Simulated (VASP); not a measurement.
Calculation: PBE GGA, VASP's PBE PAW potentials (set 64) (plane waves; VASP).

A VASP calculation is set up with these files.

**INCAR**
```
ALGO = Fast
EDIFF = 1E-6
ENCUT = 400
GGA = PE
ISMEAR = 0
ISPIN = 2
ISYM = 0
LASPH = .True.
LCHARG = .False.
LHYPERFINE = .True.
LMAXMIX = 6
LORBIT = 11
LREAL = Auto
LWAVE = .True.
NELM = 100
NELMIN = 4
NUPDOWN = 1
PREC = Normal
SIGMA = 0.05
SYSTEM = La36HO53
```

**POSCAR**
```
La36HO53
1
   11.8208521095     0.0000000000     0.0000000000
   -5.9104260547    10.2371572038     0.0000000000
    0.0000000000     0.0000000000    12.3173448209
La O H
36 53 1
Direct
  0.2239561252   0.1150527841   0.3737415265
  0.1138891319   0.2247825661   0.1257530389
  0.2218619728   0.1103417977   0.8769040374
  0.1106221135   0.2218854770   0.6235217644
  0.2188590589   0.4401516207   0.3766236838
  0.1109389945   0.5565063682   0.1243557791
  0.2209847302   0.4444747457   0.8751815995
  0.1105205535   0.5554214226   0.6227235340
  0.2222123361   0.7784863066   0.3759158889
  0.1108894531   0.8885623907   0.1242349771
  0.2220841239   0.7780364100   0.8768130783
  0.1114246138   0.8896337957   0.6226561950
  0.5562840015   0.1109223718   0.3768913958
  0.4440564664   0.2249116600   0.1258541415
  0.5544714656   0.1111995391   0.8779327818
  0.4442405892   0.2217351054   0.6235031757
  0.5546579807   0.4402956968   0.3768880019
  0.4421807484   0.5510850981   0.1176142901
  0.5565503303   0.4443512869   0.8750488724
  0.4442070442   0.5555892481   0.6235565515
  0.5583158687   0.7838862987   0.3804723309
  0.4451216976   0.8879251470   0.1245826328
  0.5553810893   0.7778173728   0.8759073654
  0.4438745448   0.8895720971   0.6248721995
  0.8877812741   0.1109211933   0.3769914103
  0.7774496153   0.2218435136   0.1244163476
  0.8899366916   0.1111088094   0.8778566860
  0.7780605616   0.2226737790   0.6256277330
  0.8890845871   0.4449069172   0.3762642262
  0.7787372592   0.5565682651   0.1243597641
  0.8889914373   0.4448681765   0.8769376904
  0.7780407511   0.5554583225   0.6226708915
  0.8893057551   0.7787260142   0.3760180615
  0.7757714303   0.8877965715   0.1245183237
  0.8891803847   0.7779984865   0.8766094482
  0.7787120513   0.8894777747   0.6248925073
  0.2202338160   0.1074059173   0.1763104195
  0.1056422105   0.2200241513   0.3228238704
  0.9998688834   0.9995825600   0.9986925369
  0.2221908247   0.1111727665   0.6766689810
  0.1104195405   0.2215741224   0.8226276879
  0.9989381506   0.9995172616   0.5015121003
  0.2226371178   0.4502022194   0.1793098662
  0.1106002243   0.5557932613   0.3245898240
  0.0016615373   0.3344420695   0.9997312543
  0.2208602106   0.4445665610   0.6766323700
  0.1100569922   0.5557052022   0.8217131144
  0.0024083173   0.3336928375   0.4988420170
  0.2234939196   0.7788401871   0.1777001016
  0.1114853576   0.8898081331   0.3240064781
  0.9999393675   0.6669719567   0.9989255360
  0.2220148125   0.7772446276   0.6764308977
  0.1110976604   0.8889978822   0.8226896670
  0.0002479430   0.6671410520   0.5003628035
  0.5556906441   0.1109135874   0.1758365576
  0.4474308828   0.2201005377   0.3230006553
  0.3331139437   0.9997508826   0.9987409249
  0.5568050272   0.1116953312   0.6766824403
  0.4444428418   0.2215611567   0.8223521423
  0.3336667731   0.9997039775   0.5018552192
  0.5609675740   0.4502523870   0.1795092923
  0.3347161987   0.3356186311   0.0014028968
  0.5568280499   0.4445981097   0.6763885250
  0.4442976878   0.5554332915   0.8230701557
  0.3358603437   0.3390481917   0.4986826223
  0.5512089754   0.7697877367   0.1829542661
  0.4446418486   0.8893876910   0.3230867480
  0.3336835200   0.6665121288   0.9990825219
  0.5559236947   0.7788331551   0.6776402982
  0.4440689911   0.8897542901   0.8228222028
  0.3384023591   0.6658042063   0.4969770167
  0.8882558311   0.1107485183   0.1755562119
  0.7778008844   0.2226419023   0.3233270591
  0.6646403206   0.9962150320   0.0019185993
  0.8880681419   0.1114795292   0.6767341910
  0.7777914194   0.2222282882   0.8243475163
  0.6634717136   0.9941448250   0.4968106793
  0.8883291463   0.4435582719   0.1774359421
  0.7782189253   0.5557836010   0.3246323306
  0.6659987974   0.3344175905   0.9996497910
  0.8883508934   0.4436841942   0.6758053214
  0.7787353195   0.5556811745   0.8215181817
  0.6645480202   0.3336386166   0.4987921696
  0.8883810965   0.7789008353   0.1776831524
  0.7779344208   0.8894652070   0.3229832899
  0.6658695398   0.6664298801   0.9992626340
  0.8882873932   0.7771173693   0.6763255371
  0.7786661070   0.8895751857   0.8229387169
  0.6605481838   0.6658850642   0.4968215147
  0.4452047714   0.5572364238   0.3199752188
```

File KPOINTS:
```
Automatic mesh
0
Gamma
1 1 1
0 0 0
```

POTCAR, in this order: La O H (PBE.64 set). Program: vasp_gam. Read from the step before: WAVECAR. The INCAR's line for the spin-polarised start is left out here.

Output of the run:

OSZICAR:
```
       N       E                     dE             d eps       ncg     rms          rms(c)
DAV:   1    -0.746713395611E+03   -0.74671E+03   -0.22071E-04  2600   0.238E-02    0.756E-03
RMM:   2    -0.746713394662E+03    0.94866E-06   -0.24024E-05  1833   0.139E-02    0.398E-03
RMM:   3    -0.746713396421E+03   -0.17588E-05   -0.32057E-05  2352   0.100E-02    0.442E-03
RMM:   4    -0.746713396361E+03    0.60383E-07   -0.50039E-06  1761   0.596E-03
   1 F= -.74671340E+03 E0= -.74671340E+03  d E =-.198835E-08  mag=     1.0000
```

OUTCAR:
```
------------------------ aborting loop because EDIFF is reached ----------------------------------------
  FORCE on cell =-STRESS in cart. coord.  units (eV):
  Direction    XX          YY          ZZ          XY          YZ          ZX
  --------------------------------------------------------------------------------------
  Total      -31.6067728    -32.5835155    -28.2163136     -0.2046985      0.2383002      0.0041147
  in kB      -33.9739060    -35.0238002    -30.3295244     -0.2200291      0.2561473      0.0044229
  external PRESSURE =     -33.1090768 kB  Pullay stress =       0.0000000 kB
  volume of cell :     1490.55
      direct lattice vectors                 reciprocal lattice vectors
    11.820852110  0.000000000  0.000000000     0.084596270  0.048841684  0.000000000
    -5.910426055 10.237157204  0.000000000     0.000000000  0.097683369  0.000000000
     0.000000000  0.000000000 12.317344821     0.000000000  0.000000000  0.081186328
 POSITION                                       TOTAL-FORCE (eV/Angst)
 -----------------------------------------------------------------------------------
      1.96734      1.17781      4.60350         0.015787      0.052807      0.012829
      0.01771      2.30113      1.54894         0.028053      0.037017      0.006696
      1.97043      1.12959     10.80113        -0.005456     -0.005418     -0.030287
     -0.00379      2.27148      7.68013         0.040758      0.008717      0.029773
     -0.01438      4.50590      4.63900         0.016495      0.025484     -0.002241
     -1.97780      5.69704      1.53173         0.016636     -0.011894      0.036129
     -0.01481      4.55016     10.77991        -0.015671      0.000716     -0.026444
     -1.97633      5.68594      7.67030        -0.007556      0.035295      0.010859
     -1.97445      7.96949      4.63029         0.003781     -0.027321      0.053845
     -3.94097      9.09635      1.53025        -0.018643     -0.010917     -0.035898
     -1.97330      7.96488     10.80001        -0.024830     -0.006985     -0.058405
     -3.94098      9.10732      7.66947         0.005743     -0.038648     -0.027154
      5.92015      1.13553      4.64230        -0.020431     -0.018675     -0.031450
      3.91980      2.30246      1.55019        -0.031593      0.045034      0.017495
      5.89709      1.13837     10.81380         0.006481      0.004698      0.010710
      3.94075      2.26994      7.67990        -0.012451      0.012442      0.016841
      3.95419      4.50738      4.64226        -0.016677      0.015564     -0.019072
      1.96981      5.64154      1.44870         0.010624     -0.019571      0.010489
      3.95259      4.54889     10.77828         0.017634      0.008445     -0.027940
      1.96714      5.68765      7.68056         0.013310      0.004241     -0.012313
      1.96667      8.02477      4.68641         0.018714      0.103553     -0.011394
      0.01370      9.08983      1.53453         0.029520     -0.019293      0.022573
      1.96785      7.96264     10.78885         0.005324      0.003416     -0.015529
     -0.01077      9.10669      7.69677        -0.000048     -0.040313     -0.019258
      9.83874      1.13552      4.64353         0.006230     -0.033893     -0.060956
      7.87893      2.27105      1.53248         0.005677      0.020402     -0.044226
      9.86311      1.13744     10.81286        -0.004620      0.001604      0.031666
      7.88124      2.27955      7.70607        -0.026736      0.021490     -0.014831
      7.88015      4.55458      4.63458        -0.020281      0.042949      0.009173
      5.91578      5.69768      1.53178        -0.019829     -0.002552      0.040501
      7.87928      4.55419     10.80154        -0.005019      0.010003     -0.001227
      5.91411      5.68631      7.66965         0.003084      0.015098      0.006522
      5.90975      7.97194      4.63154         0.002872     -0.048002      0.034492
      3.92302      9.08851      1.53374        -0.024945     -0.020594      0.022636
      5.91257      7.96449     10.79750         0.018351     -0.008517     -0.035457
      3.94785      9.10572      7.69702        -0.005282     -0.058428     -0.017674
      1.96854      1.09953      2.17168         0.000316      0.011788     -0.005882
     -0.05166      2.25242      3.97633        -0.043571     -0.044802      0.030475
      5.91134     10.23288     12.30124        -0.000791      0.006142     -0.006427
      1.96941      1.13809      8.33477        -0.014159      0.031325     -0.004668
     -0.00434      2.26829     10.13259         0.012232      0.010507      0.001357
      5.90073     10.23222      6.17730        -0.021383      0.032721     -0.009887
     -0.02913      4.60879      2.20862         0.003228      0.006315      0.001353
     -1.97759      5.68974      3.99808         0.007854     -0.003064     -0.009365
     -1.95705      3.42374     12.31403         0.015173      0.018491     -0.012202
     -0.01682      4.55110      8.33431         0.004322     -0.008218      0.015011
     -1.98349      5.68884     10.12132         0.030379     -0.004488      0.028175
     -1.94380      3.41607      6.14441         0.007567     -0.024453     -0.000716
     -1.96139      7.97311      2.18879        -0.003771      0.008270     -0.029809
     -3.94129      9.10911      3.99090        -0.002399      0.013151     -0.015241
      7.87805      6.82790     12.30411         0.006745     -0.004654      0.025187
     -1.96944      7.95678      8.33183         0.039052      0.009804     -0.006538
     -3.94109      9.10081     10.13335         0.001867      0.011450     -0.033109
     -3.94016      6.82963      6.16314         0.003256     -0.007722      0.003891
      5.91319      1.13544      2.16584        -0.033057     -0.016476      0.026817
      3.98813      2.25320      3.97851         0.034860     -0.048159      0.028400
     -1.97126     10.23461     12.30184        -0.001919      0.000775     -0.005789
      5.92174      1.14344      8.33493         0.010674      0.011560      0.023942
      3.94417      2.26816     10.12919        -0.017975      0.008497      0.017349
     -1.96445     10.23413      6.18152         0.016866      0.023582     -0.015998
      3.96993      4.60930      2.21108        -0.019876      0.001191     -0.001668
      1.97298      3.43578      0.01728        -0.003951      0.007538     -0.002893
      3.95442      4.55142      8.33131        -0.017201     -0.003738      0.016902
      1.96913      5.68606     10.13804        -0.003565     -0.011304      0.029112
      1.96624      3.47089      6.14245        -0.001935      0.028874      0.008056
      1.96599      7.88044      2.25351         0.009591     -0.014860      0.007122
     -0.00061      9.10480      3.97957         0.008836      0.010145     -0.002664
      0.00505      6.82319     12.30604        -0.005964     -0.003181     -0.013011
      1.96826      7.97304      8.34673         0.004810     -0.000481      0.023991
     -0.00955      9.10855     10.13498         0.013465     -0.005811      0.011936
      0.06502      6.81594      6.12144         0.056834     -0.045589     -0.036598
      9.84537      1.13375      2.16239         0.031387     -0.002338      0.044865
      7.87836      2.27922      3.98253         0.018008     -0.026085      0.019141
      1.96856     10.19841      0.02363        -0.006126     -0.036797      0.000735
      9.83883      1.14123      8.33557        -0.003819      0.016614      0.018187
      7.88069      2.27499     10.15377         0.001052     -0.017023     -0.015388
      1.96698     10.17722      6.11939         0.006359      0.047902      0.029006
      7.87919      4.54078      2.18554         0.005263      0.009098     -0.017617
      5.91429      5.68964      3.99861         0.014581      0.008049      0.002014
      5.89612      3.42349     12.31303        -0.013460      0.011495     -0.012894
      7.87870      4.54206      8.32413         0.011364     -0.050112      0.015769
      5.92100      5.68860     10.11892        -0.027841     -0.004512      0.038867
      5.88358      3.41551      6.14380        -0.007467     -0.018422     -0.005794
      5.89779      7.97373      2.18858         0.016465      0.008418     -0.023120
      3.93873      9.10560      3.97830        -0.035864      0.011688      0.005187
      3.93226      6.82235     12.30826         0.000533     -0.007100     -0.013403
      5.90722      7.95547      8.33053        -0.042012      0.029861     -0.007747
      3.94673      9.10672     10.13642        -0.010532      0.001549     -0.001178
      3.87258      6.81677      6.11952        -0.058957     -0.050814     -0.031147
      1.96920      5.70452      3.94125        -0.000352     -0.034552     -0.013566
 -----------------------------------------------------------------------------------
    total drift:                               -0.005372     -0.004199      0.045737
  FREE ENERGIE OF THE ION-ELECTRON SYSTEM (eV)
  ---------------------------------------------------
  free  energy   TOTEN  =      -746.7133963606 eV

...
```
(Selected blocks of OUTCAR.)

File OUTCAR:
```
 val. band max:        9.2342307490   @ k =   0.0000   0.0000   0.0000

 cond. band min:       9.6214725734   @ k =   0.0000   0.0000   0.0000


 Fermi energy:         9.4371834962

 spin component 1

 k-point     1 :       0.0000    0.0000    0.0000
  band No.  band energies     occupation
      1     -24.0304      1.00000
      2     -23.9446      1.00000
      3     -23.9160      1.00000
      4     -23.9088      1.00000
      5     -23.8979      1.00000
      6     -23.8942      1.00000
      7     -23.8866      1.00000
      8     -23.8818      1.00000
      9     -23.8780      1.00000
     10     -23.8462      1.00000
     11     -23.8450      1.00000
     12     -23.8425      1.00000
     13     -23.8336      1.00000
     14     -23.8321      1.00000
     15     -23.8269      1.00000
     16     -23.8192      1.00000
     17     -23.8169      1.00000
     18     -23.8135      1.00000
     19     -23.8081      1.00000
     20     -23.8055      1.00000
     21     -23.8033      1.00000
     22     -23.7828      1.00000
     23     -23.7778      1.00000
     24     -23.7773      1.00000
     25     -23.7752      1.00000
     26     -23.7691      1.00000
     27     -23.7671      1.00000
     28     -23.7653      1.00000
     29     -23.7608      1.00000
     30     -23.7528      1.00000
     31     -23.7518      1.00000
     32     -23.7375      1.00000
     33     -23.7319      1.00000
     34     -23.7301      1.00000
     35     -23.7252      1.00000
     36     -23.7209      1.00000
     37     -11.5379      1.00000
     38     -11.4788      1.00000
     39     -11.4713      1.00000
     40     -11.4656      1.00000
     41     -11.4506      1.00000
     42     -11.4453      1.00000
     43     -11.4212      1.00000
     44     -11.4050      1.00000
     45     -11.4000      1.00000
     46     -11.3967      1.00000
     47     -11.3939      1.00000
     48     -11.3792      1.00000
     49     -11.3714      1.00000
...
```

This is a single-point run at fixed positions, not a relaxation; its electronic loop converged. At this cut-off the stress carries a Pulay error, which pulls relaxed volumes low.  The supercell is sampled at Γ alone, which is coarse: total energies, pressure and levels can be off, energies of defects by several tenths of an eV. The run has a spin-polarised start.

The cell is a neutral supercell of trigonal La2O3 (P-3m1) in which one hydrogen replaces one oxygen (H_O2).
